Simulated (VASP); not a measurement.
OSZICAR of a VASP run on GaAs (distorted zinc blende):

**OSZICAR**
```
       N       E                     dE             d eps       ncg     rms          rms(c)
DAV:   1     0.728129703424E+02    0.72813E+02   -0.82015E+03  2653   0.165E+03
DAV:   2    -0.301759221671E+01   -0.75831E+02   -0.73244E+02  2825   0.288E+02
DAV:   3    -0.829856722113E+01   -0.52810E+01   -0.52604E+01  3180   0.690E+01
DAV:   4    -0.838314367274E+01   -0.84576E-01   -0.84513E-01  3133   0.975E+00
DAV:   5    -0.838452968870E+01   -0.13860E-02   -0.13859E-02  3190   0.103E+00    0.292E+00
DAV:   6    -0.824016727210E+01    0.14436E+00   -0.26316E-01  3974   0.973E+00    0.176E+00
DAV:   7    -0.822057610670E+01    0.19591E-01   -0.74711E-02  3410   0.222E+00    0.568E-01
DAV:   8    -0.822129374864E+01   -0.71764E-03   -0.10698E-02  3040   0.144E+00    0.104E-01
DAV:   9    -0.822168233731E+01   -0.38859E-03   -0.10900E-03  3119   0.454E-01    0.529E-02
DAV:  10    -0.822174635921E+01   -0.64022E-04   -0.81631E-05  3287   0.106E-01    0.288E-02
DAV:  11    -0.822179727840E+01   -0.50919E-04   -0.78570E-05  2770   0.759E-02    0.335E-03
DAV:  12    -0.822179763006E+01   -0.35166E-06   -0.12698E-06  2421   0.187E-02
   1 F= -.82217976E+01 E0= -.82217976E+01  d E =-.223860E-07
```

Question: Which electronic solver shows in the log?

Answer: It is blocked Davidson (ALGO = Normal, or the opening steps of other solvers). The INCAR had ALGO = Normal.

Question: Can the final energy be trusted as converged?

Answer: The calculation finished and met its thresholds. It stopped with EDIFF = 1E-6, NELM = 100 (PBE GGA, plane waves, VASP's PBE PAW potentials (set 64)).

The compound is GaAs in a distorted zinc blende structure. The cubic cell is strained to a face-centred orthorhombic one and was not relaxed at this level, and atoms are displaced from their ideal sites.
